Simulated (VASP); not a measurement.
# Zr2CO2 in VASP: single point with PBE+D4

Aim: the single point of Zr2CO2 with PBE+D4.

Program: VASP 6.6.1. These are calculated values, not measurements. Logs are shortened: lines on timing, memory, paths and dates and some standing lists are left out, and cuts for length are marked.

## Step 1: The cell of the first run

The cell holds a slab with vacuum, 5 atoms: a = 3.306 Å, b = 3.306 Å, c = 25.920 Å, α = 90.00°, β = 90.00°, γ = 120.00°.

## Step 2: Single point, PBE+D4

INCAR

```
PREC = Accurate ; ENCUT = 520
EDIFF = 1E-6 ; ISMEAR = 0
SIGMA = 0.04 ; LREAL = False
LASPH = True ; NELM = 120
ALGO = Normal ; ISIF = 2
LWAVE = False ; LCHARG = True
LDIPOL = True ; IDIPOL = 3
DIPOL = 0.5 0.5 0.624 ; GGA = PE
IVDW = 13 ; LELF = True
LVHAR = True ; LVACPOTAV = True
NBANDS = 28 ; GGA_COMPAT = False
NELMDL = -8
```

KPOINTS

```
regular mesh
0
Gamma
  12 12 1
```

POSCAR

```
Zr2CO2
1.0
    3.3063608228      0.0000000000      0.0000000000
   -1.6531804114      2.8633924666      0.0000000000
    0.0000000000      0.0000000000     25.9200000000
O Zr C
2 2 1
Direct
    0.6666666667      0.3333333333      0.5352982052
    0.3333333333      0.6666666667      0.7128581145
    0.3333333333      0.6666666667      0.5700202350
    0.6666666667      0.3333333333      0.6776478875
    0.0000000000      0.0000000000      0.6239457641
```

Potentials or basis: VASP PAW PBE potentials, release 64 (O, Zr_sv, C).

Started as:

```bash
cat potpaw_PBE.64/O/POTCAR potpaw_PBE.64/Zr_sv/POTCAR potpaw_PBE.64/C/POTCAR > POTCAR
mpirun -np 1 vasp_std > vasp.out
```

OUTCAR:

```text
PREC = Accurate
   ENCUT = 520
   EDIFF = 1E-6
   ISMEAR = 0
   LREAL = False
   LASPH = True
   NELM = 120
   ISIF = 2
   GGA = PE
   IVDW = 13
   NELMDL = -8

 ion  position               nearest neighbor table
   1  0.667  0.333  0.535-   3 2.11   3 2.11   3 2.11
   2  0.333  0.667  0.713-   4 2.12   4 2.12   4 2.12
   3  0.333  0.667  0.570-   1 2.11   1 2.11   1 2.11   5 2.37   5 2.37   5 2.37   4 3.38   4 3.38
                             4 3.38
   4  0.667  0.333  0.678-   2 2.12   2 2.12   2 2.12   5 2.36   5 2.36   5 2.36   3 3.38   3 3.38
                             3 3.38
   5  0.000  0.000  0.624-   4 2.36   4 2.36   4 2.36   3 2.37   3 2.37   3 2.37

  LATTYP: Found a hexagonal cell.
 ALAT       =     3.3063608228
 C/A-ratio  =     7.8394347711

  Lattice vectors:

 A1 = (   3.3063608228,   0.0000000000,   0.0000000000)
 A2 = (  -1.6531804114,   2.8633924666,   0.0000000000)
 A3 = (   0.0000000000,   0.0000000000,  25.9200000000)

Analysis of symmetry for initial positions (statically):
=====================================================================
 Subroutine PRICEL returns:
 Original cell was already a primitive cell.

 Routine SETGRP: Setting up the symmetry group for a
 hexagonal supercell.

 Subroutine GETGRP returns: Found  6 space group operations
 (whereof  6 operations were pure point group operations)
 out of a pool of 24 trial point group operations.

The static configuration has the point symmetry C_3v.

Analysis of symmetry for dynamics (positions and initial velocities):
=====================================================================
 Subroutine PRICEL returns:
 Original cell was already a primitive cell.

 Routine SETGRP: Setting up the symmetry group for a
 hexagonal supercell.

 Subroutine GETGRP returns: Found  6 space group operations
 (whereof  6 operations were pure point group operations)
 out of a pool of 24 trial point group operations.

The dynamic configuration has the point symmetry C_3v.

 Subroutine INISYM returns: Found  6 space group operations
 (whereof  6 operations are pure point group operations),
 and found     1 'primitive' translations

----------------------------------------------------------------------------------------

                                     Primitive cell

  volume of cell :     245.3952

  direct lattice vectors                    reciprocal lattice vectors
     3.306360823  0.000000000  0.000000000     0.302447329  0.174618047  0.000000000
    -1.653180411  2.863392467  0.000000000     0.000000000  0.349236094  0.000000000
     0.000000000  0.000000000 25.920000000     0.000000000  0.000000000  0.038580247

  length of vectors
     3.306360823  3.306360823 25.920000000     0.349236094  0.349236094  0.038580247

  position of ions in fractional coordinates (direct lattice)
     0.666666667  0.333333333  0.535298205
     0.333333333  0.666666667  0.712858115
     0.333333333  0.666666667  0.570020235
     0.666666667  0.333333333  0.677647888
     0.000000000  0.000000000  0.623945764

  ion indices of the primitive-cell ions
   primitive index   ion index
                 1           1
                 2           2
                 3           3
                 4           4
                 5           5

----------------------------------------------------------------------------------------

 KPOINTS: regular mesh

Automatic generation of k-mesh.
 Grid dimensions read from file:
 generate k-points for:   12   12    1

 Generating k-lattice:

  Cartesian coordinates                     Fractional coordinates (reciprocal lattice)
     0.025203944  0.014551504  0.000000000     0.083333333 -0.000000000  0.000000000
     0.000000000  0.029103008  0.000000000     0.000000000  0.083333333  0.000000000
     0.000000000  0.000000000  0.038580247     0.000000000  0.000000000  1.000000000

  Length of vectors
     0.029103008  0.029103008  0.038580247

  Shift w.r.t. Gamma in fractional coordinates (k-lattice)
     0.000000000  0.000000000  0.000000000

 Subroutine IBZKPT returns following result:
 ===========================================

 Found     19 irreducible k-points:

 Following reciprocal coordinates:
            Coordinates               Weight
  0.000000  0.000000  0.000000      1.000000
  0.083333 -0.000000  0.000000      6.000000
  0.166667 -0.000000  0.000000      6.000000
  0.250000 -0.000000  0.000000      6.000000
  0.333333 -0.000000  0.000000      6.000000
  0.416667 -0.000000  0.000000      6.000000
[... 11 lines left out ...]
  0.333333  0.250000  0.000000     12.000000
  0.333333  0.333333  0.000000      2.000000
   k-points           NKPTS =     19   k-points in BZ     NKDIM =     19   number of bands    NBANDS=     28
   number of dos      NEDOS =    301   number of ions     NIONS =      5
   total plane-waves  NPLWV = 153664
   dimension x,y,z NGX =    28 NGY =   28 NGZ =  196
   dimension x,y,z NGXF=    56 NGYF=   56 NGZF=  392
   ions per type =               2   2   1
   NGX,Y,Z   is equivalent  to a cutoff of  14.08, 14.08, 12.57 a.u.
   NGXF,Y,Z  is equivalent  to a cutoff of  28.16, 28.16, 25.14 a.u.
 SYSTEM =  unknown system
   PREC   = accura    normal or accurate (medium, high low for compatibility)
   ISTART =      0    job   : 0-new  1-cont  2-samecut
   ICHARG =      2    charge: 1-file 2-atom 10-const
   ISPIN  =      1    spin polarized calculation?
   LNONCOLLINEAR =      F non collinear calculations
   LSORBIT =      F    spin-orbit coupling
   LASPH  =      T    aspherical Exc in radial PAW
   ENCUT  =  520.0 eV  38.22 Ry    6.18 a.u.   6.15  6.15 48.19*2*pi/ulx,y,z
   NELM   =    120;   NELMIN=  2; NELMDL= -8     # of ELM steps
   EDIFF  = 0.1E-05   stopping-criterion for ELM
   LREAL  =      F    real-space projection
   EDIFFG = 0.1E-04   stopping-criterion for IOM
   NSW    =      0    number of steps for IOM
   IBRION =     -1    ionic relax: 0-MD 1-quasi-New 2-CG
   NFREE  =      0    steps in history (QN), initial steepest desc. (CG)
   ISIF   =      2    stress and relaxation
   ISYM   =      2    0-nonsym 1-usesym 2-fastsym
   POTIM  = 0.5000    time-step for ionic-motion
   TEBEG  =    0.0;   TEEND  =   0.0 temperature during run
   PSTRESS=    0.0 pullay stress
   NELECT =      40.0000    total number of electrons
   NUPDOWN=      -1.0000    fix difference up-down
   EMIN   =  10.00;   EMAX   =-10.00  energy-range for DOS
   EFERMI =   0.00;   METHOD = LEGACY
   ISMEAR =     0;   SIGMA  =   0.04  broadening in eV -4-tet -1-fermi 0-gaus
   EFERMI_NEDOS =   21; number of points for ismear=-14 and -15
   IALGO  =     38    algorithm
   IMIX   =      4    mixing-type and parameters
     AMIX     =   0.40;   BMIX     =  1.00
     AMIX_MAG =   1.60;   BMIX_MAG =  1.00
  volume/ion in A,a.u.               =      49.08       331.20
  Fermi-wavevector in a.u.,A,eV,Ry     =   0.894278  1.689941 10.881042  0.799734
  Thomas-Fermi vector in A             =   2.016463
   LORBIT       =      0    0 simple, 1 ext, 2 COOP (PROOUT), +10 PAW based schemes
   GGA     = PE    functional components
   LHFCALC =     F    Hartree Fock is set to
   AEXX    =    0.0000 exact exchange contribution
   IVDW    =    13    specifies the selected vdW correction
   LEPSILON=     F    determine dielectric tensor
   LRPA    =     F    only Hartree local field effects (RPA)
 non-spin polarized calculation
 Gauss-broadening in eV      SIGMA  =   0.04
  energy-cutoff  :      520.00
  volume of cell :      245.40
 maximum number of plane-waves:      6660
 NGX is ok and might be reduce to    28
   NGX = 13   NGY = 13   NGZ = 97

 dipolmoment           0.000000      0.000000     -0.000000 electrons x Angstroem

 number of electron      39.9999999 magnetization

 dipolmoment           0.000000      0.000000      0.006200 electrons x Angstroem

 Free energy of the ion-electron system (eV)
  ---------------------------------------------------
  ext. energy  EPLUGINS =         0.00000000
  ---------------------------------------------------
  free energy    TOTEN  =       -47.35496901 eV

  energy without entropy =      -47.35496901  energy(sigma->0) =      -47.35496901

 E-fermi :  -1.6386     XC(G=0):  -3.3969

 val. band max:       -1.8154142376   @ k =   0.0000   0.0000   0.0000
 cond. band min:      -0.8243569752   @ k =   0.5000  -0.0000   0.0000
 fundamental gap:      0.9910572623
 Fermi energy:        -1.6386487701

 k-point     1 :       0.0000    0.0000    0.0000
  band No.  band energies     occupation
      1     -50.6300      2.00000
      2     -50.5822      2.00000
      3     -28.9997      2.00000
      4     -28.6574      2.00000
      5     -28.3879      2.00000
      6     -28.3879      2.00000
[... 20 lines left out ...]
     27       2.4568      0.00000
     28       3.1496      0.00000

 k-point     2 :       0.0833   -0.0000    0.0000
  band No.  band energies     occupation
      1     -50.6242      2.00000
      2     -50.5774      2.00000
      3     -28.9818      2.00000
      4     -28.6700      2.00000
      5     -28.4379      2.00000
      6     -28.4056      2.00000
[... 20 lines left out ...]
     27       2.5990      0.00000
     28       3.1143      0.00000

 k-point     3 :       0.1667   -0.0000    0.0000
  band No.  band energies     occupation
      1     -50.6084      2.00000
      2     -50.5643      2.00000
      3     -28.9318      2.00000
      4     -28.7470      2.00000
      5     -28.5957      2.00000
      6     -28.4963      2.00000
[... 20 lines left out ...]
     27       3.0088      0.00000
     28       3.0994      0.00000

 k-point     4 :       0.2500   -0.0000    0.0000
  band No.  band energies     occupation
      1     -50.5865      2.00000
      2     -50.5466      2.00000
      3     -28.9279      2.00000
      4     -28.8600      2.00000
      5     -28.8143      2.00000
      6     -28.5222      2.00000
[... 20 lines left out ...]
     27       3.2940      0.00000
     28       3.6378      0.00000

 k-point     5 :       0.3333   -0.0000    0.0000
  band No.  band energies     occupation
      1     -50.5642      2.00000
      2     -50.5290      2.00000
      3     -29.1255      2.00000
      4     -29.0286      2.00000
      5     -28.7756      2.00000
      6     -28.5274      2.00000
[... 20 lines left out ...]
     27       3.9487      0.00000
     28       3.9984      0.00000

 k-point     6 :       0.4167   -0.0000    0.0000
  band No.  band energies     occupation
      1     -50.5475      2.00000
      2     -50.5163      2.00000
      3     -29.2712      2.00000
      4     -29.1743      2.00000
      5     -28.7072      2.00000
      6     -28.5598      2.00000
[... 308 lines left out ...]
      5     -28.7175      2.00000
      6     -28.6525      2.00000
[... 20 lines left out ...]
     27       4.0048      0.00000
     28       5.1220      0.00000

 k-point    17 :       0.2500    0.2500    0.0000
  band No.  band energies     occupation
      1     -50.5414      2.00000
      2     -50.5117      2.00000
      3     -29.1594      2.00000
      4     -29.1142      2.00000
      5     -28.7370      2.00000
      6     -28.6794      2.00000
[... 20 lines left out ...]
     27       3.9391      0.00000
     28       5.1318      0.00000

 k-point    18 :       0.3333    0.2500    0.0000
  band No.  band energies     occupation
      1     -50.5330      2.00000
      2     -50.5055      2.00000
      3     -29.1812      2.00000
      4     -29.1284      2.00000
      5     -28.8226      2.00000
      6     -28.7185      2.00000
[... 20 lines left out ...]
     27       4.1732      0.00000
     28       5.0706      0.00000

 k-point    19 :       0.3333    0.3333    0.0000
  band No.  band energies     occupation
      1     -50.5298      2.00000
      2     -50.5032      2.00000
      3     -29.1461      2.00000
      4     -29.1052      2.00000
      5     -28.8973      2.00000
      6     -28.7744      2.00000
[... 20 lines left out ...]
     27       4.6103      0.00000
     28       4.6380      0.00000

------------------------ aborting loop because EDIFF is reached ----------------------------------------

  DFT-D4 for vdW energy calculation

  Edisp (eV):   -0.79288

  FORCE on cell =-STRESS in cart. coord.  units (eV):
  Direction    XX          YY          ZZ          XY          YZ          ZX
  --------------------------------------------------------------------------------------
  -------------------------------------------------------------------------------------
  Total      -0.46777    -0.46777     0.05975    -0.00000     0.00000     0.00000
  in kB      -3.05404    -3.05404     0.39012    -0.00000     0.00000     0.00000
  external pressure =       -1.91 kB  Pullay stress =        0.00 kB

 VOLUME and BASIS-vectors are now :
 -----------------------------------------------------------------------------
  energy-cutoff  :      520.00
  volume of cell :      245.40
      direct lattice vectors                 reciprocal lattice vectors
     3.306360823  0.000000000  0.000000000     0.302447329  0.174618047  0.000000000
    -1.653180411  2.863392467  0.000000000     0.000000000  0.349236094  0.000000000
     0.000000000  0.000000000 25.920000000     0.000000000  0.000000000  0.038580247

 POSITION                                       TOTAL-FORCE (eV/Angst)
 -----------------------------------------------------------------------------------
      1.65318      0.95446     13.87493        -0.000000     -0.000000     -0.182034
     -0.00000      1.90893     18.47728         0.000000      0.000000      0.021950
     -0.00000      1.90893     14.77492        -0.000000      0.000000      0.225099
      1.65318      0.95446     17.56463        -0.000000      0.000000     -0.023751
      0.00000      0.00000     16.17267        -0.000000      0.000000     -0.041263
 -----------------------------------------------------------------------------------
    total drift:                                0.000000     -0.000000     -0.000154

  FREE ENERGIE OF THE ION-ELECTRON SYSTEM (eV)
  ---------------------------------------------------
  free  energy   TOTEN  =       -48.1478485985 eV

  energy  without entropy=      -48.1478485985  energy(sigma->0) =      -48.14784860

 vacuum level on the upper side and lower side of the slab         3.504         3.385
```

Run time: 5 min. Hardware: 1 thread of Intel Xeon (Emerald Rapids), shared host; peak memory 0.47 GiB.

Results:

| Item | Value |
| --- | --- |
| Free energy | -48.1478 eV |
| Largest force | 0.225 eV/Å |
| Band gap on the k mesh | 0.99 eV (least direct gap 1.82 eV) |
| Dispersion energy per atom | -0.159 eV |

Forces in eV/Å, atoms in the order of the input:
```
O    0.000  0.000 -0.182
O    0.000  0.000  0.022
Zr   0.000  0.000  0.225
Zr   0.000  0.000 -0.024
C    0.000  0.000 -0.041
```

Levels at points of the mesh, in eV from the valence-band top:
```tsv
k point	band 18	band 19	band 20	band 21	band 22	band 23
(0.00, 0.00, 0.00)	-1.19	0.00	0.00	1.82	1.82	2.27
(0.50, 0.00, 0.00)	-2.80	-1.34	-1.04	0.99	3.18	3.87
```
